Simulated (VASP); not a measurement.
OSZICAR of a VASP run on InN (relaxed from the zinc blende structure, space group F-43m):

**OSZICAR**
```
       N       E                     dE             d eps       ncg     rms          rms(c)
DAV:   1     0.137168435026E+03    0.13717E+03   -0.10324E+04  2228   0.220E+03
DAV:   2    -0.211867816394E+01   -0.13929E+03   -0.13279E+03  2374   0.405E+02
DAV:   3    -0.132754732273E+02   -0.11157E+02   -0.11014E+02  2664   0.118E+02
DAV:   4    -0.135394044236E+02   -0.26393E+00   -0.26368E+00  2449   0.193E+01
DAV:   5    -0.135496091532E+02   -0.10205E-01   -0.10204E-01  2989   0.358E+00    0.118E+01
DAV:   6    -0.112110334964E+02    0.23386E+01   -0.69977E+00  3296   0.581E+01    0.672E+00
DAV:   7    -0.112215150293E+02   -0.10482E-01   -0.60522E-01  2189   0.870E+00    0.246E+00
DAV:   8    -0.111982969069E+02    0.23218E-01   -0.48974E-02  2637   0.284E+00    0.783E-01
DAV:   9    -0.111931068557E+02    0.51901E-02   -0.59740E-03  3378   0.196E+00    0.160E-01
DAV:  10    -0.111932053478E+02   -0.98492E-04   -0.79003E-04  2414   0.314E-01    0.833E-02
DAV:  11    -0.111932203889E+02   -0.15041E-04   -0.29214E-05  2943   0.617E-02    0.183E-02
DAV:  12    -0.111932207874E+02   -0.39848E-06   -0.67265E-06  2564   0.362E-02
   1 F= -.62192636E+01 E0= -.62192893E+01  d E =-.621926E+01
```

**Question.** Which electronic solver shows in the log?

**Answer.** It is blocked Davidson (ALGO = Normal, or the opening steps of other solvers). The INCAR had ALGO = Normal.

**Question.** Can the final energy be trusted as converged?

**Answer.** Self-consistency was reached. It stopped with EDIFF = 1E-6, NELM = 100, NSW = 40 and EDIFFG = -0.02 after 1 ionic step (PBEsol GGA, plane waves, VASP's PBE PAW potentials (set 64)).

The structure was generated: InN was put into the zinc blende type (F-43m), which need not be its known phase. The cell had been relaxed under an external pressure of 30 GPa, and this run keeps that pressure (PSTRESS = 300). F and E0 on the last line are therefore enthalpies: they include the pV term, which the energies on the DAV lines (-11.193 eV at the end) don't.
